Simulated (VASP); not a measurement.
Computed with exact exchange on PBE orbitals, VASP's PBE PAW potentials (set 64) (plane waves; VASP).

The input files of a VASP run:

**INCAR**
```
SYSTEM=LiCl
PREC=Normal; ENCUT=500; LREAL=.False.
LASPH=.True.; ISYM=3
EDIFF=1E-8; NELM=1; ALGO=Eigenval
ISMEAR=0; SIGMA=0.01
GGA=PE; AGGAC=0.0; ALDAC=0.0
LHFCALC=.True.; AEXX=1.0; PRECFOCK=Normal
LWAVE=.False.; LCHARG=.False.
```

**KPOINTS**
```
Automatic mesh
0
Gamma
4 4 4
0 0 0
```

### POSCAR
```
LiCl
1
    0.0000000000     2.4995530000     2.4995530000
    2.4995530000     0.0000000000     2.4995530000
    2.4995530000     2.4995530000     0.0000000000
Li Cl
1 1
Direct
  0.0000000000   0.0000000000   0.0000000000
  0.5000000000   0.5000000000   0.5000000000
```

POTCAR, in this order: Li_sv_GW Cl_GW (PBE.64 set). Program: vasp_std. Read from the step before: WAVECAR.

What VASP printed:

File OUTCAR:
```
 ion  position               nearest neighbor table
   1  0.000  0.000  0.000-
   2  0.500  0.500  0.500-
  LATTYP: Found a face centered cubic cell.
 ALAT       =     4.9991060000
 Subroutine PRICEL returns:
 Original cell was already a primitive cell.
 Subroutine GETGRP returns: Found 48 space group operations
The static configuration has the point symmetry O_h .
The dynamic configuration has the point symmetry O_h .
 Subroutine INISYM returns: Found 48 space group operations
 Subroutine IBZKPT returns following result:
 Found      8 irreducible k-points:

 Following reciprocal coordinates:
            Coordinates               Weight
  0.000000  0.000000  0.000000      1.000000
  0.250000  0.000000  0.000000      8.000000
  0.500000  0.000000  0.000000      4.000000
  0.250000  0.250000  0.000000      6.000000
  0.500000  0.250000  0.000000     24.000000
 -0.250000  0.250000  0.000000     12.000000
  0.500000  0.500000  0.000000      3.000000
 -0.250000  0.500000  0.250000      6.000000
 Subroutine IBZKPT_HF returns following result:
   k-points           NKPTS =      8   k-points in BZ     NKDIM =     64   number of bands    NBANDS=      9
   number of dos      NEDOS =    301   number of ions     NIONS =      2
   total plane-waves  NPLWV =   8000
   dimension x,y,z NGX =    20 NGY =   20 NGZ =   20
   dimension x,y,z NGXF=    40 NGYF=   40 NGZF=   40
   ions per type =               1   1
   PREC   = normal    normal or accurate (medium, high low for compatibility)
   ISTART =      1    job   : 0-new  1-cont  2-samecut
   ICHARG =      0    charge: 1-file 2-atom 10-const
   ISPIN  =      1    spin polarized calculation?
   LNONCOLLINEAR =      F non collinear calculations
   LSORBIT =      F    spin-orbit coupling
   INIWAV =      1    electr: 0-lowe 1-rand  2-diag
   ENCUT  =  500.0 eV  36.75 Ry    6.06 a.u.   6.44  6.44  6.44*2*pi/ulx,y,z
   NELM   =      1;   NELMIN=  2; NELMDL=  0     # of ELM steps
   EDIFF  = 0.1E-07   stopping-criterion for ELM
   LREAL  =      F    real-space projection
   NLSPLINE    = F    spline interpolate recip. space projectors
   LMAXMIX     =    2 max onsite mixed and CHGCAR
   VOSKOWN=      0    Vosko Wilk Nusair interpolation
   EDIFFG = 0.1E-06   stopping-criterion for IOM
   NSW    =      0    number of steps for IOM
   NBLOCK =      1;   KBLOCK =      1    inner block; outer block
   IBRION =     -1    ionic relax: 0-MD 1-quasi-New 2-CG
   NFREE  =      0    steps in history (QN), initial steepest desc. (CG)
   ISIF   =      0    stress and relaxation
   ISYM   =      3    0-nonsym 1-usesym 2-fastsym
   TEIN   =    0.0    initial temperature
   TEBEG  =    0.0;   TEEND  =   0.0 temperature during run
   SMASS  =  -3.00    Nose mass-parameter (am)
   PSTRESS=    0.0 pullay stress
   NELECT =      10.0000    total number of electrons
   EFERMI =   0.00;   METHOD = LEGACY
   ISMEAR =     0;   SIGMA  =   0.01  broadening in eV -4-tet -1-fermi 0-gaus
   IALGO  =      3    algorithm
   LDIAG  =      T    sub-space diagonalisation (order eigenvalues)
   IMIX   =      1    mixing-type and parameters
     AMIX     =   0.40;   BMIX     =  1.00
     AMIX_MAG =   1.60;   BMIX_MAG =  1.00
     AMIN     =   0.10
   GGA     = PE    functional components
   VOSKOWN =     0    Vosko Wilk Nusair interpolation
   LHFCALC =     T    Hartree Fock is set to
   NKREDX  =     1    reduce k-point grid by
   AEXX    =    1.0000 exact exchange contribution
   HFSCREEN=    0.0000 screening length (either q_TF or 0.3 A-1)
   HFRCUT  =    0.0000 spherical cutoff for potential kernel
   AGGAX   =    0.0000 GGA exchange part
   ALDAC   =    0.0000 LDA correlation
   AGGAC   =    0.0000 GGA correlation
...
```

### OSZICAR
```
       N       E                     dE             d eps       ncg     rms          rms(c)
EIG:   1    -0.146044469209E+02   -0.14604E+02    0.00000E+00     0   0.000E+00
   1 F= -.14604447E+02 E0= -.14604447E+02  d E =-.259414E-12
```

**OUTCAR**
```
------------------------ aborting loop because EDIFF is reached ----------------------------------------
  volume of cell :       31.23
      direct lattice vectors                 reciprocal lattice vectors
     0.000000000  2.499553000  2.499553000    -0.200035766  0.200035766  0.200035766
     2.499553000  0.000000000  2.499553000     0.200035766 -0.200035766  0.200035766
     2.499553000  2.499553000  0.000000000     0.200035766  0.200035766 -0.200035766
  FREE ENERGIE OF THE ION-ELECTRON SYSTEM (eV)
  ---------------------------------------------------
  free  energy   TOTEN  =       -14.6044469209 eV

  energy  without entropy=      -14.6044469209  energy(sigma->0) =      -14.60444692

  exchange ACFDT corr.  =        -0.00000000  see jH, gK, PRB 81, 115126
```
(Selected blocks of OUTCAR.)

The energy is that of exact exchange on fixed PBE orbitals and holds no correlation energy.

The compound is LiCl in the rock salt structure. This cell is one point of a volume scan, at 0.92 of the reference volume. The k-mesh is coarse (spacing up to 0.54 per Å, 2π included), so the numbers may not be converged in it.
